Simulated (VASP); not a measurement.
# SrCa (Pm-3m) in VASP: a series of runs

The runs below take SrCa through single point, with PBE.

All numbers are computed with VASP 6.6.1; they aren't measurements. Logs are shortened: lines on timing, memory, paths and dates and some standing lists are left out, and cuts for length are marked.

### Step 1. The cell of the first run

The structure is cubic, space group Pm-3m (No. 221). The conventional cell has a = 4.575 Å, b = 4.575 Å, c = 4.575 Å, α = 90.00°, β = 90.00°, γ = 90.00°. Sr (site symmetry m-3m) has 8 Ca at 3.96 Å and 6 Sr at 4.57 Å within 5.2 Å. Within 5.2 Å of Ca (site symmetry m-3m) lie 8 Sr at 3.96 Å and 6 Ca at 4.57 Å.

### Step 2. Single point, PBE

INCAR reads:

```
SYSTEM = SrCa
ALGO     = Normal         ! electronic algorithm
EDIFF    = 1E-6           ! SCF threshold, eV
ENCUT    = 500            ! plane-wave cutoff, eV
GGA      = PE             ! functional
GGA_COMPAT= .False.      
ISIF     = 2              ! what is computed and relaxed
ISMEAR   = -1             ! smearing method
LASPH    = .True.         ! aspherical terms in the spheres
LCHARG   = .False.        ! write CHGCAR
LREAL    = .False.        ! projectors in reciprocal space
LWAVE    = .False.        ! write WAVECAR
NBANDS   = 17             ! bands
NELM     = 120            ! most SCF steps
PREC     = Accurate       ! precision mode
SIGMA    = 0.05           ! smearing width, eV
```

KPOINTS reads:

```
k-points
0
Gamma
  10 10 10
  0 0 0
```

POSCAR reads:

```
SrCa
1.0
    4.5746805292      0.0000000000      0.0000000000
    0.0000000000      4.5746805292      0.0000000000
    0.0000000000      0.0000000000      4.5746805292
Sr Ca
1 1
Direct
    0.0000000000      0.0000000000      0.0000000000
    0.5000000000      0.5000000000      0.5000000000
```

Potentials or basis: VASP PAW PBE potentials, release 64 (Sr_sv, Ca_sv).

The run is started by

```
cat potpaw_PBE.64/Sr_sv/POTCAR potpaw_PBE.64/Ca_sv/POTCAR > POTCAR
mpirun -np 1 vasp_std > vasp.out
```

OUTCAR:

```text
SYSTEM = SrCa
   EDIFF = 1E-6
   ENCUT = 500
   GGA = PE
   ISIF = 2
   ISMEAR = -1
   LASPH = .True.
   LREAL = .False.
   NELM = 120
   PREC = Accurate

 ion  position               nearest neighbor table
   1  0.000  0.000  0.000-   2 3.96   2 3.96   2 3.96   2 3.96   2 3.96   2 3.96   2 3.96   2 3.96

   2  0.500  0.500  0.500-   1 3.96   1 3.96   1 3.96   1 3.96   1 3.96   1 3.96   1 3.96   1 3.96

  LATTYP: Found a simple cubic cell.
 ALAT       =     4.5746805292

  Lattice vectors:

 A1 = (   4.5746805292,   0.0000000000,   0.0000000000)
 A2 = (   0.0000000000,   4.5746805292,   0.0000000000)
 A3 = (   0.0000000000,   0.0000000000,   4.5746805292)

Analysis of symmetry for initial positions (statically):
=====================================================================
 Subroutine PRICEL returns:
 Original cell was already a primitive cell.

 Routine SETGRP: Setting up the symmetry group for a
 simple cubic supercell.

 Subroutine GETGRP returns: Found 48 space group operations
 (whereof 48 operations were pure point group operations)
 out of a pool of 48 trial point group operations.

The static configuration has the point symmetry O_h .

Analysis of symmetry for dynamics (positions and initial velocities):
=====================================================================
 Subroutine PRICEL returns:
 Original cell was already a primitive cell.

 Routine SETGRP: Setting up the symmetry group for a
 simple cubic supercell.

 Subroutine GETGRP returns: Found 48 space group operations
 (whereof 48 operations were pure point group operations)
 out of a pool of 48 trial point group operations.

The dynamic configuration has the point symmetry O_h .

 Subroutine INISYM returns: Found 48 space group operations
 (whereof 48 operations are pure point group operations),
 and found     1 'primitive' translations

----------------------------------------------------------------------------------------

                                     Primitive cell

  volume of cell :      95.7376

  direct lattice vectors                    reciprocal lattice vectors
     4.574680529  0.000000000  0.000000000     0.218594499  0.000000000  0.000000000
     0.000000000  4.574680529  0.000000000     0.000000000  0.218594499  0.000000000
     0.000000000  0.000000000  4.574680529     0.000000000  0.000000000  0.218594499

  length of vectors
     4.574680529  4.574680529  4.574680529     0.218594499  0.218594499  0.218594499

  position of ions in fractional coordinates (direct lattice)
     0.000000000  0.000000000  0.000000000
     0.500000000  0.500000000  0.500000000

  ion indices of the primitive-cell ions
   primitive index   ion index
                 1           1
                 2           2

----------------------------------------------------------------------------------------

 KPOINTS: k-points

Automatic generation of k-mesh.
 Grid dimensions read from file:
 generate k-points for:   10   10   10

 Generating k-lattice:

  Cartesian coordinates                     Fractional coordinates (reciprocal lattice)
     0.021859450  0.000000000  0.000000000     0.100000000  0.000000000  0.000000000
     0.000000000  0.021859450  0.000000000     0.000000000  0.100000000  0.000000000
     0.000000000  0.000000000  0.021859450     0.000000000  0.000000000  0.100000000

  Length of vectors
     0.021859450  0.021859450  0.021859450

  Shift w.r.t. Gamma in fractional coordinates (k-lattice)
     0.000000000  0.000000000  0.000000000

 Subroutine IBZKPT returns following result:
 ===========================================

 Found     56 irreducible k-points:

 Following reciprocal coordinates:
            Coordinates               Weight
  0.000000  0.000000  0.000000      1.000000
  0.100000  0.000000  0.000000      6.000000
  0.200000  0.000000  0.000000      6.000000
  0.300000  0.000000  0.000000      6.000000
  0.400000  0.000000  0.000000      6.000000
  0.500000  0.000000  0.000000      3.000000
[... 16 lines left out ...]
  0.200000  0.100000  0.100000     24.000000
  0.300000  0.100000  0.100000     24.000000
 [... further k-points ...]
   k-points           NKPTS =     56   k-points in BZ     NKDIM =     56   number of bands    NBANDS=     17
   number of dos      NEDOS =    301   number of ions     NIONS =      2
   total plane-waves  NPLWV =  46656
   dimension x,y,z NGX =    36 NGY =   36 NGZ =   36
   dimension x,y,z NGXF=    72 NGYF=   72 NGZF=   72
   ions per type =               1   1
   NGX,Y,Z   is equivalent  to a cutoff of  13.08, 13.08, 13.08 a.u.
   NGXF,Y,Z  is equivalent  to a cutoff of  26.17, 26.17, 26.17 a.u.
 SYSTEM =  SrCa
   PREC   = accura    normal or accurate (medium, high low for compatibility)
   ISTART =      0    job   : 0-new  1-cont  2-samecut
   ICHARG =      2    charge: 1-file 2-atom 10-const
   ISPIN  =      1    spin polarized calculation?
   LNONCOLLINEAR =      F non collinear calculations
   LSORBIT =      F    spin-orbit coupling
   LASPH  =      T    aspherical Exc in radial PAW
   ENCUT  =  500.0 eV  36.75 Ry    6.06 a.u.   8.34  8.34  8.34*2*pi/ulx,y,z
   NELM   =    120;   NELMIN=  2; NELMDL= -5     # of ELM steps
   EDIFF  = 0.1E-05   stopping-criterion for ELM
   LREAL  =      F    real-space projection
   EDIFFG = 0.1E-04   stopping-criterion for IOM
   NSW    =      0    number of steps for IOM
   IBRION =     -1    ionic relax: 0-MD 1-quasi-New 2-CG
   NFREE  =      0    steps in history (QN), initial steepest desc. (CG)
   ISIF   =      2    stress and relaxation
   ISYM   =      2    0-nonsym 1-usesym 2-fastsym
   POTIM  = 0.5000    time-step for ionic-motion
   TEBEG  =    0.0;   TEEND  =   0.0 temperature during run
   PSTRESS=    0.0 pullay stress
   NELECT =      20.0000    total number of electrons
   NUPDOWN=      -1.0000    fix difference up-down
   EMIN   =  10.00;   EMAX   =-10.00  energy-range for DOS
   EFERMI =   0.00;   METHOD = LEGACY
   ISMEAR =    -1;   SIGMA  =   0.05  broadening in eV -4-tet -1-fermi 0-gaus
   EFERMI_NEDOS =   21; number of points for ismear=-14 and -15
   IALGO  =     38    algorithm
   IMIX   =      4    mixing-type and parameters
     AMIX     =   0.40;   BMIX     =  1.00
     AMIX_MAG =   1.60;   BMIX_MAG =  1.00
  volume/ion in A,a.u.               =      47.87       323.03
  Fermi-wavevector in a.u.,A,eV,Ry     =   0.971384  1.835649 12.838266  0.943586
  Thomas-Fermi vector in A             =   2.101596
   LORBIT       =      0    0 simple, 1 ext, 2 COOP (PROOUT), +10 PAW based schemes
   GGA     = PE    functional components
   LHFCALC =     F    Hartree Fock is set to
   AEXX    =    0.0000 exact exchange contribution
   IVDW    =     0    specifies the selected vdW correction
   LEPSILON=     F    determine dielectric tensor
   LRPA    =     F    only Hartree local field effects (RPA)
 non-spin polarized calculation
  energy-cutoff  :      500.00
  volume of cell :       95.74
 maximum number of plane-waves:      2469
 NGX is ok and might be reduce to    36
   NGX = 17   NGY = 17   NGZ = 17

 number of electron      19.9999998 magnetization

 Free energy of the ion-electron system (eV)
  ---------------------------------------------------
  ext. energy  EPLUGINS =         0.00000000
  ---------------------------------------------------
  free energy    TOTEN  =        -3.52776270 eV

  energy without entropy =       -3.50105757  energy(sigma->0) =       -3.51441013

 E-fermi :   1.8269     XC(G=0):  -7.5675

 val. band max:        1.8209384941   @ k =   0.1000   0.1000   0.0000
 cond. band min:       1.8303118944   @ k =   0.2000   0.2000   0.1000
 fundamental gap:      0.0093734003
 Fermi energy:         1.8269290397

 k-point     1 :       0.0000    0.0000    0.0000
  band No.  band energies     occupation
      1     -40.4512      2.00000
      2     -34.5352      2.00000
      3     -21.4299      2.00000
      4     -21.4299      2.00000
      5     -21.4299      2.00000
      6     -16.5079      2.00000
[... 9 lines left out ...]
     16       5.2858      0.00000
     17       5.5881      0.00000

 k-point     2 :       0.1000    0.0000    0.0000
  band No.  band energies     occupation
      1     -40.4512      2.00000
      2     -34.5350      2.00000
      3     -21.4311      2.00000
      4     -21.4297      2.00000
      5     -21.4297      2.00000
      6     -16.5133      2.00000
[... 9 lines left out ...]
     16       5.2095      0.00000
     17       5.2779      0.00000

 k-point     3 :       0.2000    0.0000    0.0000
  band No.  band energies     occupation
      1     -40.4510      2.00000
      2     -34.5346      2.00000
      3     -21.4342      2.00000
      4     -21.4294      2.00000
      5     -21.4294      2.00000
      6     -16.5274      2.00000
[... 9 lines left out ...]
     16       4.8100      0.00000
     17       4.8272      0.00000

 k-point     4 :       0.3000    0.0000    0.0000
  band No.  band energies     occupation
      1     -40.4509      2.00000
      2     -34.5341      2.00000
      3     -21.4381      2.00000
      4     -21.4289      2.00000
      5     -21.4289      2.00000
      6     -16.5447      2.00000
[... 9 lines left out ...]
     16       4.4241      0.00000
     17       4.4458      0.00000
[... 343 lines left out ...]
      1     -40.4511      2.00000
      2     -34.5347      2.00000
      3     -21.4309      2.00000
      4     -21.4309      2.00000
      5     -21.4306      2.00000
      6     -16.5134      2.00000
[... 9 lines left out ...]
     16       5.1501      0.00000
     17       5.1516      0.00000

 k-point    23 :       0.2000    0.1000    0.1000
  band No.  band energies     occupation
      1     -40.4510      2.00000
      2     -34.5343      2.00000
      3     -21.4340      2.00000
      4     -21.4305      2.00000
      5     -21.4304      2.00000
      6     -16.5265      2.00000
[... 9 lines left out ...]
     16       4.9065      0.00000
     17       5.0150      0.00000

 k-point    24 :       0.3000    0.1000    0.1000
  band No.  band energies     occupation
      1     -40.4508      2.00000
      2     -34.5337      2.00000
      3     -21.4379      2.00000
      4     -21.4301      2.00000
      5     -21.4300      2.00000
      6     -16.5435      2.00000
[... 9 lines left out ...]
     16       4.6641      0.00000
     17       4.6981      0.00000

 [... further k-points ...]

------------------------ aborting loop because EDIFF is reached ----------------------------------------

  FORCE on cell =-STRESS in cart. coord.  units (eV):
  Direction    XX          YY          ZZ          XY          YZ          ZX
  --------------------------------------------------------------------------------------
  -------------------------------------------------------------------------------------
  Total        0.0040788      0.0040788      0.0040788      0.0000000      0.0000000      0.0000000
  in kB        0.0682583      0.0682583      0.0682583      0.0000000      0.0000000      0.0000000
  external PRESSURE =       0.0682583 kB  Pullay stress =       0.0000000 kB

 VOLUME and BASIS-vectors are now :
 -----------------------------------------------------------------------------
  energy-cutoff  :      500.00
  volume of cell :       95.74
      direct lattice vectors                 reciprocal lattice vectors
     4.574680529  0.000000000  0.000000000     0.218594499  0.000000000  0.000000000
     0.000000000  4.574680529  0.000000000     0.000000000  0.218594499  0.000000000
     0.000000000  0.000000000  4.574680529     0.000000000  0.000000000  0.218594499

 POSITION                                       TOTAL-FORCE (eV/Angst)
 -----------------------------------------------------------------------------------
      0.00000      0.00000      0.00000         0.000000      0.000000      0.000000
      2.28734      2.28734      2.28734         0.000000      0.000000      0.000000
 -----------------------------------------------------------------------------------
    total drift:                                0.000000      0.000000      0.000000

  FREE ENERGIE OF THE ION-ELECTRON SYSTEM (eV)
  ---------------------------------------------------
  free  energy   TOTEN  =        -3.5277626957 eV

  energy  without entropy=       -3.5010575682  energy(sigma->0) =       -3.51441013
```

It took 55 s on 1 thread of Intel Xeon 8481C, shared host; peak memory 0.26 GiB.

Results:

```
Free energy            : -3.5278 eV
Pressure               : 0.0 GPa
Band gap on the k mesh : zero (bands 10 and 11 overlap by 0.23 eV)
```

Levels at points of the mesh, in eV from the Fermi level:
```tsv
k point	band 8	band 9	band 10	band 11	band 12	band 13
(0.00, 0.00, 0.00)	-18.33	-3.87	-0.07	-0.07	2.25	2.25
(0.50, 0.00, 0.00)	-18.33	-1.93	-1.85	1.24	1.39	2.03
(0.50, 0.50, 0.00)	-18.33	-1.15	-0.80	0.12	0.12	1.25
(0.50, 0.50, 0.50)	-18.38	0.07	0.07	0.07	0.59	0.59
```

[end of part 1 of 2]
